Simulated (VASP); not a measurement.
Data:

```
Ir
1.0
    0.00000     1.91661     1.91661
    1.91661     0.00000     1.91661
    1.91661     1.91661     0.00000
Ir
1
Direct
  0.00000   0.00000   0.00000
```

The numbers are results of PBEsol GGA, VASP's PBE PAW potentials (set 64) (plane waves; VASP), not measurements. Settings: 480 eV cut-off, 16×16×16 Γ-centred mesh, first-order Methfessel-Paxton smearing of 0.10 eV, potentials Ir.

Each relaxation starts from this cell, which isn't at zero pressure: at this level it is already under 0.3 GPa, so the volume changes are smaller than those from the zero-pressure cell. Other phases were not tried.

Task: The cell is relaxed at 1 GPa. What happens?

Result: The volume per atom goes from 14.08 to 14.06 Å³ (-0.2 %), and the cell becomes a = 3.8309 Å, b = 3.8309 Å, c = 3.8309 Å, α = 90.00°, β = 90.00°, γ = 90.00°, space group Fm-3m.

Task: The cell is relaxed at 30 GPa. What happens?

Result: The volume per atom goes from 14.08 to 13.20 Å³ (-6.3 %), and the cell becomes a = 3.752 Å, b = 3.752 Å, c = 3.752 Å, α = 90.00°, β = 90.00°, γ = 90.00°, space group Fm-3m.

Failed runs are left out, and for metals the shear rows, which the mesh's noise covers.

The compound is Ir in the fcc structure.
